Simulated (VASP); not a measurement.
# Ir in VASP: single point with LDA

Aim: the single point of Ir with LDA.

Program: VASP 6.6.1. These are calculated values, not measurements. Logs are shortened: lines on timing, memory, paths and dates and some standing lists are left out, and cuts for length are marked.

## Step 1: The cell of the first run

The cell holds a slab with vacuum, 11 atoms: a = 2.715 Å, b = 9.006 Å, c = 22.856 Å, α = 90.00°, β = 90.00°, γ = 98.67°.

## Step 2: Single point, LDA

INCAR reads:

```
SYSTEM = Ir
PREC     = Accurate       ! precision mode
ENCUT    = 520            ! plane-wave cutoff, eV
EDIFF    = 1E-7           ! SCF threshold, eV
ISMEAR   = -1             ! smearing method
SIGMA    = 0.1            ! smearing width, eV
LREAL    = .FALSE.        ! projectors in reciprocal space
LASPH    = .TRUE.         ! aspherical terms in the spheres
NELM     = 60             ! most SCF steps
ALGO     = Normal         ! electronic algorithm
ISIF     = 2              ! what is computed and relaxed
LWAVE    = .FALSE.        ! write WAVECAR
LCHARG   = .FALSE.        ! write CHGCAR
LDIPOL   = .TRUE.       
IDIPOL   = 3            
DIPOL    = 0.5 0.5 0.495
GGA      = CA             ! functional
ISYM     = 0            
NBANDS   = 60             ! bands
```

KPOINTS reads:

```
Automatic mesh
0
G
  10 3 1
  0 0 0
```

POSCAR reads:

```
Ir
1.0
    2.7152900400      0.0000000000      0.0000000000
   -1.3576450200      8.9026737600      0.0000000000
    0.0000000000      0.0000000000     22.8559451008
Ir
11
Direct
    0.1162790700      0.2325581400      0.3718944880
    0.4883720950      0.9767441900      0.3975155904
    0.8604651150      0.7209302300      0.4231366928
    0.2345081096      0.4687660909      0.4439121215
    0.6085630983      0.2170467807      0.4689025723
    0.9781352346      0.9561713862      0.4950776330
    0.3468646514      0.6940253684      0.5204781666
    0.7213912875      0.4429274796      0.5463906960
    0.0941227398      0.1883901530      0.5673281842
    0.4688285276      0.9370797761      0.5932744027
    0.8464079331      0.6928008727      0.6158645269
```

Potentials or basis: VASP PAW LDA potentials, release 64 (Ir).

Started as:

```bash
> cat potpaw_LDA.64/Ir/POTCAR > POTCAR
> mpirun -np 1 vasp_std > vasp.out
```

OUTCAR:

```text
SYSTEM = Ir
   PREC = Accurate
   ENCUT = 520
   EDIFF = 1E-7
   ISMEAR = -1
   LREAL = .FALSE.
   LASPH = .TRUE.
   NELM = 60
   ISIF = 2
   GGA = CA
   ISYM = 0

 ion  position               nearest neighbor table
   1  0.116  0.233  0.372-   5 2.60   5 2.60   4 2.67   2 2.72   2 2.72
   2  0.488  0.977  0.398-   6 2.62   6 2.62   5 2.69   1 2.72   1 2.72   3 2.72   3 2.72
   3  0.860  0.721  0.423-   7 2.62   7 2.62   6 2.66   4 2.67   4 2.67   2 2.72   2 2.72
   4  0.235  0.469  0.444-   7 2.66   3 2.67   3 2.67   1 2.67   5 2.68   5 2.68   8 2.72   8 2.72

   5  0.609  0.217  0.469-   1 2.60   1 2.60   9 2.64   9 2.64   8 2.68   4 2.68   4 2.68   2 2.69
                             6 2.76   6 2.76
   6  0.978  0.956  0.495-   2 2.62   2 2.62  10 2.63  10 2.63   9 2.65   3 2.66   5 2.76   5 2.76
                             7 2.76   7 2.76
   7  0.347  0.694  0.520-  11 2.57  11 2.57   3 2.62   3 2.62   4 2.66   8 2.68   8 2.68  10 2.73
                             6 2.76   6 2.76
   8  0.721  0.443  0.546-   5 2.68   7 2.68   7 2.68   9 2.68   9 2.68   4 2.72   4 2.72  11 2.73

   9  0.094  0.188  0.567-   5 2.64   5 2.64   6 2.65  10 2.68  10 2.68   8 2.68   8 2.68
  10  0.469  0.937  0.593-  11 2.61  11 2.62   6 2.63   6 2.63   9 2.68   9 2.68   7 2.73
  11  0.846  0.693  0.616-   7 2.57   7 2.57  10 2.61  10 2.62   8 2.73

IMPORTANT INFORMATION: All symmetrisations will be switched off!
NOSYMM: (Re-)initialisation of all symmetry stuff for point group C_1.

----------------------------------------------------------------------------------------

                                     Primitive cell

  volume of cell :     552.5046

  direct lattice vectors                    reciprocal lattice vectors
     2.715290040  0.000000000  0.000000000     0.368284782  0.056162903  0.000000000
    -1.357645020  8.902673760  0.000000000     0.000000000  0.112325805  0.000000000
     0.000000000  0.000000000 22.855945101     0.000000000  0.000000000  0.043752293

  length of vectors
     2.715290040  9.005598263 22.855945101     0.372542551  0.112325805  0.043752293

  position of ions in fractional coordinates (direct lattice)
     0.116279070  0.232558140  0.371894488
     0.488372095  0.976744190  0.397515590
     0.860465115  0.720930230  0.423136693
     0.234508110  0.468766091  0.443912121
     0.608563098  0.217046781  0.468902572
     0.978135235  0.956171386  0.495077633
     0.346864651  0.694025368  0.520478167
     0.721391287  0.442927480  0.546390696
     0.094122740  0.188390153  0.567328184
     0.468828528  0.937079776  0.593274403
     0.846407933  0.692800873  0.615864527

  ion indices of the primitive-cell ions
   primitive index   ion index
                 1           1
                 2           2
                 3           3
                 4           4
                 5           5
                 6           6
                 7           7
                 8           8
                 9           9
                10          10
                11          11

----------------------------------------------------------------------------------------

 KPOINTS: Automatic mesh

Automatic generation of k-mesh.
 Grid dimensions read from file:
 generate k-points for:   10    3    1

 Generating k-lattice:

  Cartesian coordinates                     Fractional coordinates (reciprocal lattice)
     0.036828478  0.005616290  0.000000000     0.100000000  0.000000000  0.000000000
     0.000000000  0.037441935  0.000000000     0.000000000  0.333333333  0.000000000
     0.000000000  0.000000000  0.043752293     0.000000000  0.000000000  1.000000000

  Length of vectors
     0.037254255  0.037441935  0.043752293

  Shift w.r.t. Gamma in fractional coordinates (k-lattice)
     0.000000000  0.000000000  0.000000000

 -----------------------------------------------------------------------------
|                                                                             |
|           W    W    AA    RRRRR   N    N  II  N    N   GGGG   !!!           |
|           W    W   A  A   R    R  NN   N  II  NN   N  G    G  !!!           |
[... 11 lines left out ...]
|     Results are often still useful ...                                      |
|                                                                             |
 -----------------------------------------------------------------------------

 WARNING: IBZKPT: internal override: KBLOWUP is changed to .FALSE.
      ... skipping the blow-up phase ...

 Subroutine IBZKPT returns following result:
 ===========================================

 Found     16 irreducible k-points:

 Following reciprocal coordinates:
            Coordinates               Weight
  0.000000  0.000000  0.000000      1.000000
  0.100000 -0.000000  0.000000      2.000000
  0.200000 -0.000000  0.000000      2.000000
  0.300000 -0.000000  0.000000      2.000000
  0.400000 -0.000000  0.000000      2.000000
  0.500000 -0.000000  0.000000      1.000000
[... 8 lines left out ...]
 -0.200000  0.333333  0.000000      2.000000
 -0.100000  0.333333  0.000000      2.000000
   k-points           NKPTS =     16   k-points in BZ     NKDIM =     16   number of bands    NBANDS=     60
   number of dos      NEDOS =    301   number of ions     NIONS =     11
   total plane-waves  NPLWV = 252000
   dimension x,y,z NGX =    20 NGY =   70 NGZ =  180
   dimension x,y,z NGXF=    40 NGYF=  140 NGZF=  360
   ions per type =              11
   NGX,Y,Z   is equivalent  to a cutoff of  12.25, 12.92, 13.09 a.u.
   NGXF,Y,Z  is equivalent  to a cutoff of  24.49, 25.84, 26.19 a.u.
 SYSTEM =  Ir
   PREC   = accura    normal or accurate (medium, high low for compatibility)
   ISTART =      0    job   : 0-new  1-cont  2-samecut
   ICHARG =      2    charge: 1-file 2-atom 10-const
   ISPIN  =      1    spin polarized calculation?
   LNONCOLLINEAR =      F non collinear calculations
   LSORBIT =      F    spin-orbit coupling
   LASPH  =      T    aspherical Exc in radial PAW
   ENCUT  =  520.0 eV  38.22 Ry    6.18 a.u.   5.05 16.74 42.50*2*pi/ulx,y,z
   NELM   =     60;   NELMIN=  2; NELMDL= -5     # of ELM steps
   EDIFF  = 0.1E-06   stopping-criterion for ELM
   LREAL  =      F    real-space projection
   EDIFFG = 0.1E-05   stopping-criterion for IOM
   NSW    =      0    number of steps for IOM
   IBRION =     -1    ionic relax: 0-MD 1-quasi-New 2-CG
   NFREE  =      0    steps in history (QN), initial steepest desc. (CG)
   ISIF   =      2    stress and relaxation
   ISYM   =      0    0-nonsym 1-usesym 2-fastsym
   POTIM  = 0.5000    time-step for ionic-motion
   TEBEG  =    0.0;   TEEND  =   0.0 temperature during run
   PSTRESS=    0.0 pullay stress
   NELECT =      99.0000    total number of electrons
   NUPDOWN=      -1.0000    fix difference up-down
   EMIN   =  10.00;   EMAX   =-10.00  energy-range for DOS
   EFERMI =   0.00;   METHOD = LEGACY
   ISMEAR =    -1;   SIGMA  =   0.10  broadening in eV -4-tet -1-fermi 0-gaus
   EFERMI_NEDOS =   21; number of points for ismear=-14 and -15
   IALGO  =     38    algorithm
   IMIX   =      4    mixing-type and parameters
     AMIX     =   0.40;   BMIX     =  1.00
     AMIX_MAG =   1.60;   BMIX_MAG =  1.00
  volume/ion in A,a.u.               =      50.23       338.95
  Fermi-wavevector in a.u.,A,eV,Ry     =   0.922942  1.744108 11.589752  0.851823
  Thomas-Fermi vector in A             =   2.048525
   LORBIT       =      0    0 simple, 1 ext, 2 COOP (PROOUT), +10 PAW based schemes
   GGA     = CA    functional components
   LHFCALC =     F    Hartree Fock is set to
   AEXX    =    0.0000 exact exchange contribution
   IVDW    =     0    specifies the selected vdW correction
   LEPSILON=     F    determine dielectric tensor
   LRPA    =     F    only Hartree local field effects (RPA)
 non-spin polarized calculation
  energy-cutoff  :      520.00
  volume of cell :      552.50
 maximum number of plane-waves:     14954
   NGX = 11   NGY = 33   NGZ = 85

 dipolmoment           0.000000      0.000000     -0.002404 electrons x Angstroem

 number of electron      99.0000001 magnetization

 dipolmoment           0.000000      0.000000      0.005317 electrons x Angstroem

 Free energy of the ion-electron system (eV)
  ---------------------------------------------------
  ext. energy  EPLUGINS =         0.00000000
  ---------------------------------------------------
  free energy    TOTEN  =      -103.89456661 eV

  energy without entropy =     -103.41277895  energy(sigma->0) =     -103.65367278

 E-fermi :  -1.1315     XC(G=0):  -4.9058

 val. band max:       -1.1353929317   @ k =   0.2000   0.3333   0.0000
 cond. band min:      -1.1310656625   @ k =  -0.3000   0.3333   0.0000
 fundamental gap:      0.0043272692
 Fermi energy:        -1.1314656146

 k-point     1 :       0.0000    0.0000    0.0000
  band No.  band energies     occupation
      1     -11.3724      2.00000
      2      -9.5782      2.00000
      3      -9.2273      2.00000
      4      -9.0633      2.00000
      5      -8.5494      2.00000
      6      -8.3882      2.00000
[... 997 lines left out ...]
     59      -0.2914      0.00045
     60      -0.2080      0.00020

------------------------ aborting loop because EDIFF is reached ----------------------------------------

 vacuum level on the upper side and lower side of the slab       (xc-potential included)        -0.089        -0.128

  FORCE on cell =-STRESS in cart. coord.  units (eV):
  Direction    XX          YY          ZZ          XY          YZ          ZX
  --------------------------------------------------------------------------------------
  -------------------------------------------------------------------------------------
  Total      -17.0505916    -14.3135688      1.2148386      0.0440116      0.7230410     -0.0003367
  in kB      -49.4440647    -41.5071241      3.5228432      0.1276268      2.0967065     -0.0009765
  external PRESSURE =     -29.1427819 kB  Pullay stress =       0.0000000 kB

 VOLUME and BASIS-vectors are now :
 -----------------------------------------------------------------------------
  energy-cutoff  :      520.00
  volume of cell :      552.50
      direct lattice vectors                 reciprocal lattice vectors
     2.715290040  0.000000000  0.000000000     0.368284782  0.056162903  0.000000000
    -1.357645020  8.902673760  0.000000000     0.000000000  0.112325805  0.000000000
     0.000000000  0.000000000 22.855945101     0.000000000  0.000000000  0.043752293

 POSITION                                       TOTAL-FORCE (eV/Angst)
 -----------------------------------------------------------------------------------
     -0.00000      2.07039      8.50000         0.001134     -0.746609      0.574933
      0.00000      8.69563      9.08559        -0.001919      0.216753     -0.428128
      1.35765      6.41821      9.67119         0.000558      0.527107     -0.547249
      0.00034      4.17327     10.14603        -0.000090      0.006935     -0.070304
      1.35775      1.93230     10.71721        -0.000143     -0.012580      0.005325
      1.35778      8.51248     11.31547         0.000232     -0.002448     -0.001419
     -0.00040      6.17868     11.89602         0.000369      0.011113     -0.007414
      1.35745      3.94324     12.48828         0.000056     -0.011376      0.075241
     -0.00020      1.67718     12.96682         0.000214      0.029005      0.128955
      0.00078      8.34252     13.55985        -0.000344      0.043152      0.113770
      1.35767      6.16778     14.07617        -0.000067     -0.061053      0.156290
 -----------------------------------------------------------------------------------
    total drift:                                0.000141      0.000101      0.000000

  FREE ENERGIE OF THE ION-ELECTRON SYSTEM (eV)
  ---------------------------------------------------
  free  energy   TOTEN  =      -103.8945666133 eV

  energy  without entropy=     -103.4127789491  energy(sigma->0) =     -103.65367278

 vacuum level on the upper side and lower side of the slab         4.366         4.326
```

Wall time 46 min (1 thread of Intel Xeon Platinum 8259CL at 2.50GHz (Skylake/Cascade Lake), shared host); peak memory 0.64 GiB.

What came out:

- Free energy: -103.8946 eV
- Largest force: 0.942 eV/Å
- Band gap on the k mesh: zero (an odd number of electrons rules out a gap without spin polarisation)

Forces in eV/Å, atoms in the order of the input:
```
Ir   0.001 -0.747  0.575
Ir  -0.002  0.217 -0.428
Ir   0.001  0.527 -0.547
Ir   0.000  0.007 -0.070
Ir   0.000 -0.013  0.005
Ir   0.000 -0.002 -0.001
Ir   0.000  0.011 -0.007
Ir   0.000 -0.011  0.075
Ir   0.000  0.029  0.129
Ir   0.000  0.043  0.114
Ir   0.000 -0.061  0.156
```

Levels at points of the mesh, in eV from the Fermi level:
| k point | band 46 | band 47 | band 48 | band 49 | band 50 | band 51 | band 52 | band 53 | band 54 | band 55 |
| --- | --- | --- | --- | --- | --- | --- | --- | --- | --- | --- |
| (0.00, 0.00, 0.00) | -0.84 | -0.78 | -0.72 | -0.60 | -0.47 | -0.19 | -0.13 | 0.04 | 0.17 | 0.25 |
| (0.50, 0.00, 0.00) | 0.47 | 0.51 | 0.53 | 0.63 | 0.64 | 0.99 | 1.00 | 1.15 | 1.21 | 1.45 |

Caveat: spin-orbit coupling is left out, which moves the levels of the heavy elements.
